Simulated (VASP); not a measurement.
VASP ran on this input.

**INCAR**
```
SYSTEM = Yb
PREC = Accurate
ENCUT = 400
EDIFF = 1E-6
NELM = 100
ALGO = Normal
LREAL = .FALSE.
LASPH = .TRUE.
ISMEAR = 1
SIGMA = 0.1
GGA = PE
LMAXMIX = 6
LWAVE = .FALSE.
LCHARG = .FALSE.
ISIF = 2
IBRION = 0
NSW = 3
TEBEG = 300
```

KPOINTS:
```
Automatic mesh
0
Gamma
9 9 9
0 0 0
```

File POSCAR:
```
Yb
1
    0.0000000000     2.7948000000     2.7948000000
    2.7948000000     0.0000000000     2.7948000000
    2.7948000000     2.7948000000     0.0000000000
Yb
1
Direct
  0.0000000000   0.0000000000   0.0000000000
```

POTCAR, in this order: Yb_2 (PBE.64 set). Program: vasp_std.

Output of the run:

**standard output**
```
 POSCAR found type information on POSCAR Yb
 POSCAR found :  1 types and       1 ions
 Reading from existing POTCAR

 -----------------------------------------------------------------------------
|                                                                             |
|     EEEEEEE  RRRRRR   RRRRRR   OOOOOOO  RRRRRR      ###     ###     ###     |
|     E        R     R  R     R  O     O  R     R     ###     ###     ###     |
|     E        R     R  R     R  O     O  R     R     ###     ###     ###     |
|     EEEEE    RRRRRR   RRRRRR   O     O  RRRRRR       #       #       #      |
|     E        R   R    R   R    O     O  R   R                               |
|     E        R    R   R    R   O     O  R    R      ###     ###     ###     |
|     EEEEEEE  R     R  R     R  OOOOOOO  R     R     ###     ###     ###     |
|                                                                             |
|     Fatal error! IBRION=0, but no entry for POTIM on file INCAR. MUST       |
|     be specified!                                                           |
|                                                                             |
|       ---->  I REFUSE TO CONTINUE WITH THIS SICK JOB ... BYE!!! <----       |
|                                                                             |
 -----------------------------------------------------------------------------
```

**Question.** From input and log, find the fault in this run and mend it.

**Answer.** The cause: molecular dynamics (IBRION = 0) was asked for without POTIM. VASP stops with an error: Fatal error! IBRION=0, but no entry for POTIM on file INCAR. MUST be specified! ----> I REFUSE TO CONTINUE WITH THIS SICK JOB ... BYE!!! <---- To mend it, set POTIM to the time step in fs (1 to 2 fs suits most solids). Useful dynamics also needs a supercell, since a single atom in a periodic cell has no relative motion to follow. The plain static run on this cell (PBE GGA, plane waves, VASP's PBE PAW potentials (set 64)) converges, and its OSZICAR ends with
```
   1 F= -.14490871E+01 E0= -.14494314E+01  d E =0.103290E-02
```

The crystal is elemental Yb in the fcc structure. The cell was not relaxed at this level. The 4f electrons are frozen in the core of the lanthanide potential, so the filled 4f levels of divalent Yb are missing from the bands.
